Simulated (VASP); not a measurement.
VASP runs on HfB$_{2}$ (space group P6/mmm) share one base input (PBE GGA, plane waves, VASP's PBE PAW potentials (set 64)) and change the settings named in each case.

INCAR:
```
SYSTEM = HfB2
PREC = Accurate
ENCUT = 400
EDIFF = 1E-6
NELM = 100
ALGO = Normal
LREAL = .FALSE.
LASPH = .TRUE.
ISMEAR = -1
SIGMA = 0.1
GGA = PE
LMAXMIX = 6
LWAVE = .FALSE.
LCHARG = .FALSE.
ISIF = 2
```

### POSCAR
```
HfB2
1.0
  3.1796700000   0.0000000000   0.0000000000
 -1.5898350000   2.7536750000   0.0000000000
  0.0000000000   0.0000000000   3.5313980000
Hf B
1 2
direct
  0.0000000000   0.0000000000   0.0000000000
  0.3333330000   0.6666670000   0.5000000000
  0.6666670000   0.3333330000   0.5000000000
```

### KPOINTS
```
kpoints
0
gamma
 8 8 6
0 0 0
```

POTCAR, in this order: Hf_pv B (PBE.64 set). Program: vasp_std.

| change | E(σ→0) (eV/atom) | pressure (GPa) | −TS (eV) |
|---|---|---|---|
| base run | -8.7890 | -8.45 | -0.0100 |
| GGA removed, POTCAR Hf_pv B (LDA.64 set) | -9.6030 | (withheld) | (withheld) |
| GGA_COMPAT = .FALSE., LNONCOLLINEAR = .TRUE., LSORBIT = .TRUE., MAGMOM = 0.0 0.0 0.0 0.0 0.0 0.0 0.0 0.0 0.0, program vasp_ncl | -9.0100 | -8.47 | -0.0095 |
| KPOINTS 2×2×2 Γ-centred mesh | -8.6117 | -8.46 | -0.0412 |

### Question
What belongs in the gaps?

### Answer

- GGA removed, POTCAR Hf_pv B (LDA.64 set), pressure (GPa): -18.45
- GGA removed, POTCAR Hf_pv B (LDA.64 set), −TS (eV): -0.0098

Energies of different potentials or functionals have different zeros.  Unless said otherwise, spin-orbit coupling is left out, though it shifts the bands of the heavy elements here. At 400 eV the pressure can carry a Pulay error.

Left out are runs that ran out of time, are held back, or changed the cell or the kind of run, fixed moments of cells without a moment, rows past the twelfth, gaps on odd meshes, pressures of charged cells and columns that move by less than the noise.

The structure comes from a computed database's HfB2 entry; how it stands against other phases isn't given here. The cell was not relaxed at this level, its lattice was scaled by up to 2.5 %.
